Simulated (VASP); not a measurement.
These are PBE GGA, VASP's PBE PAW potentials (set 64) (plane waves; VASP 6.6.1) values and carry that method's errors.

A VASP calculation is set up with these files.

File POSCAR:
```
As
1.0
  3.7275867416  -1.9104572660  -0.0038277656
  3.7275867416   1.9104572660  -0.0038277656
  2.7516885844   0.0000000000   3.1580013641
As
2
Cart
  2.3177905897  -0.0000000000   0.7153855786
  7.8890714779  -0.0000000000   2.4349602543
```

### INCAR
```
ALGO=Normal   ! blocked Davidson
ENCUT=400
PREC=Accurate
ISMEAR=1
LMAXMIX=4
GGA=PE   ! PBE
SIGMA=0.1   ! width (eV)
LREAL=.FALSE.
NELM=100   ! most electronic steps
LWAVE=.FALSE.
SYSTEM=As
IBRION=2   ! conjugate gradients
ISIF=3   ! ions, shape and volume
LCHARG=.FALSE.
NSW=60   ! most ionic steps
LASPH=.TRUE.   ! aspherical one-centre terms
EDIFF=1E-6   ! SCF stop (eV)
EDIFFG=-0.01
```

File KPOINTS:
```
Automatic mesh
0
Gamma
10 10 10
0 0 0
```

POTCAR, in this order: As (PBE.64 set). Program: vasp_std.

Output of the run:

### OSZICAR
```
       N       E                     dE             d eps       ncg     rms          rms(c)
DAV:   1     0.244201230372E+02    0.24420E+02   -0.37456E+03  2088   0.745E+02
DAV:   2    -0.834429849742E+01   -0.32764E+02   -0.31888E+02  3184   0.111E+02
DAV:   3    -0.935212998937E+01   -0.10078E+01   -0.10038E+01  2424   0.234E+01
DAV:   4    -0.935782055546E+01   -0.56906E-02   -0.56898E-02  2571   0.178E+00
DAV:   5    -0.935783801296E+01   -0.17458E-04   -0.17456E-04  2396   0.859E-02    0.311E+00
DAV:   6    -0.935004208817E+01    0.77959E-02   -0.50169E-03  2338   0.573E-01    0.187E+00
DAV:   7    -0.934619362422E+01    0.38485E-02   -0.11089E-02  2191   0.876E-01    0.906E-02
DAV:   8    -0.934632232063E+01   -0.12870E-03   -0.43722E-04  2153   0.155E-01    0.338E-02
DAV:   9    -0.934637200145E+01   -0.49681E-04   -0.75383E-05  2349   0.688E-02    0.106E-02
DAV:  10    -0.934637161204E+01    0.38941E-06   -0.64921E-06  2453   0.169E-02
   1 F= -.93463716E+01 E0= -.93462891E+01  d E =-.934637E+01
       N       E                     dE             d eps       ncg     rms          rms(c)
DAV:   1    -0.934640616009E+01   -0.34159E-04   -0.84765E-04  2124   0.173E-01    0.149E-02
DAV:   2    -0.934640033008E+01    0.58300E-05   -0.28192E-05  2237   0.366E-02    0.782E-03
DAV:   3    -0.934639805618E+01    0.22739E-05   -0.10533E-05  2616   0.193E-02    0.199E-03
DAV:   4    -0.934639811422E+01   -0.58035E-07   -0.66817E-07  1089   0.643E-03
   2 F= -.93463981E+01 E0= -.93463148E+01  d E =-.265022E-04
```

OUTCAR:
```
------------------------ aborting loop because EDIFF is reached ----------------------------------------
  FORCE on cell =-STRESS in cart. coord.  units (eV):
  Direction    XX          YY          ZZ          XY          YZ          ZX
  --------------------------------------------------------------------------------------
  Total        0.0163283     -0.0099280     -0.0074267      0.0000000      0.0000000      0.0081040
  in kB        0.5810480     -0.3532919     -0.2642822      0.0000000      0.0000000      0.2883838
  external PRESSURE =      -0.0121754 kB  Pullay stress =       0.0000000 kB
  volume of cell :       45.02
      direct lattice vectors                 reciprocal lattice vectors
     3.730046047 -1.909831599 -0.002690657     0.133962320 -0.261803187 -0.116840666
     3.730046047  1.909831599 -0.002690657     0.133962320  0.261803187 -0.116840666
     2.754467493  0.000000000  3.158102986     0.000228268  0.000000000  0.316446692
 POSITION                                       TOTAL-FORCE (eV/Angst)
 -----------------------------------------------------------------------------------
      2.31960      0.00000      0.71595        -0.003897      0.000000     -0.001203
      7.89495      0.00000      2.43678         0.003897      0.000000      0.001203
 -----------------------------------------------------------------------------------
    total drift:                                0.000000      0.000000      0.000000
  FREE ENERGIE OF THE ION-ELECTRON SYSTEM (eV)
  ---------------------------------------------------
  free  energy   TOTEN  =        -9.3463981142 eV

  energy  without entropy=       -9.3461481491  energy(sigma->0) =       -9.34631479

 reached required accuracy - stopping structural energy minimisation
```
(Selected blocks of OUTCAR.)

CONTCAR:
```
As
   1.00000000000000
     3.7300460471757995   -1.9098315989028696   -0.0026906574724658
     3.7300460471757995    1.9098315989028696   -0.0026906574724658
     2.7544674925243671    0.0000000000000000    3.1581029858278211
  As
     2
Direct
     0.2270880826403806    0.2270880826403806    0.2270880826403806
     0.7729119173596194    0.7729119173596194    0.7729119173596194
```

### OUTCAR
```
 val. band max:        4.9873537346   @ k =   0.4000   0.1000   0.1000

 cond. band min:       5.0193187930   @ k =   0.4000   0.3000   0.3000


 Fermi energy:         5.0155324980

 k-point     1 :       0.0000    0.0000    0.0000
  band No.  band energies     occupation
      1      -9.6599      2.00000
      2      -1.0606      2.00000
      3       2.5907      2.00000
      4       3.0724      2.00000
      5       3.0724      2.00000
      6       6.6741     -0.00000
      7       7.8259      0.00000
      8       7.8259      0.00000
      9      11.8309      0.00000

 k-point     2 :       0.1000   -0.0000    0.0000
  band No.  band energies     occupation
      1      -9.5320      2.00000
      2      -1.4667      2.00000
      3       2.6283      2.00000
      4       2.9809      2.00000
      5       3.0085      2.00000
      6       6.8723     -0.00000
      7       7.5544      0.00000
      8       7.7133      0.00000
      9      11.0710      0.00000

 k-point     3 :       0.2000   -0.0000    0.0000
  band No.  band energies     occupation
      1      -9.1517      2.00000
      2      -2.4898      2.00000
      3       2.4364      2.00000
      4       2.7669      2.00000
      5       3.2846      2.00000
      6       6.5230     -0.00000
      7       7.1945      0.00000
      8       7.3334      0.00000
      9      10.8081      0.00000

 k-point     4 :       0.3000    0.0000    0.0000
  band No.  band energies     occupation
      1      -8.5320      2.00000
      2      -3.7877      2.00000
      3       2.3015      2.00000
      4       2.5414      2.00000
      5       3.7089      2.00000
      6       5.7734     -0.00000
      7       6.4592     -0.00000
      8       6.8377     -0.00000
      9      11.4846      0.00000

 k-point     5 :       0.4000    0.0000    0.0000
  band No.  band energies     occupation
      1      -7.7162      2.00000
      2      -5.0862      2.00000
      3       2.3006      2.00000
...
```

The compound is As in the a7 structure. This run relaxes it. Symmetry was kept, so distortions that lower it aren't found. The start is the result of an earlier pass. The result is metallic, with no gap: the sixth band is filled at some k-points. The "val. band max" and "cond. band min" lines give only the mesh levels just below and above the Fermi energy.
